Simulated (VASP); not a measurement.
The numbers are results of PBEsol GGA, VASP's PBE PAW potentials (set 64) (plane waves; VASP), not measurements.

VASP input:

**INCAR**
```
SYSTEM = PbO
PREC = Accurate
ENCUT = 620
EDIFF = 1E-6
NELM = 100
ALGO = Normal
LREAL = .FALSE.
LASPH = .TRUE.
ISMEAR = 0
SIGMA = 0.05
GGA = PS
LMAXMIX = 4
LWAVE = .FALSE.
LCHARG = .FALSE.
IBRION = 2
ISIF = 3
NSW = 40
EDIFFG = -0.02
PSTRESS = 450
```

File KPOINTS:
```
Automatic mesh
0
Gamma
9 9 9
0 0 0
```

File POSCAR:
```
PbO
1
    2.9185662276     0.0000000000    -0.0000000000
    0.0000000000     2.9185662276    -0.0000000000
   -0.0000000000    -0.0000000000     2.9185662276
Pb O
1 1
Direct
  0.0000000000   0.0000000000   0.0000000000
  0.5000000000   0.5000000000   0.5000000000
```

POTCAR, in this order: Pb_d O (PBE.64 set). Program: vasp_std.

Question: What does the run give for the energy per atom (σ→0), without the PV term?

Answer: 
```json
{
 "energy per atom (σ→0)": "-471.7 kJ/mol of atoms"
}
```

**OSZICAR**
```
...
DAV:   6    -0.987514538420E+01    0.16374E+01   -0.92382E+00  1372   0.376E+01    0.307E+00
DAV:   7    -0.979810751559E+01    0.77038E-01   -0.74078E-01  1038   0.878E+00    0.133E+00
DAV:   8    -0.978691899237E+01    0.11189E-01   -0.21791E-01   986   0.440E+00    0.897E-01
DAV:   9    -0.977667952012E+01    0.10239E-01   -0.41051E-02  1078   0.182E+00    0.859E-02
DAV:  10    -0.977681751774E+01   -0.13800E-03   -0.14220E-03  1164   0.545E-01    0.183E-02
DAV:  11    -0.977681365130E+01    0.38664E-05   -0.49996E-05  1438   0.118E-01    0.920E-03
DAV:  12    -0.977681356962E+01    0.81681E-07   -0.88440E-06   992   0.296E-02
   1 F= -.27943193E+01 E0= -.27943193E+01  d E =-.279432E+01
```

The structure was generated: PbO was put into the CsCl type type (Pm-3m), which need not be its known phase. It was relaxed first under an external pressure of 45 GPa. With PSTRESS set, F and E0 in the last line of OSZICAR include the PV term, so they are enthalpies; the energy itself is in the last DAV line.
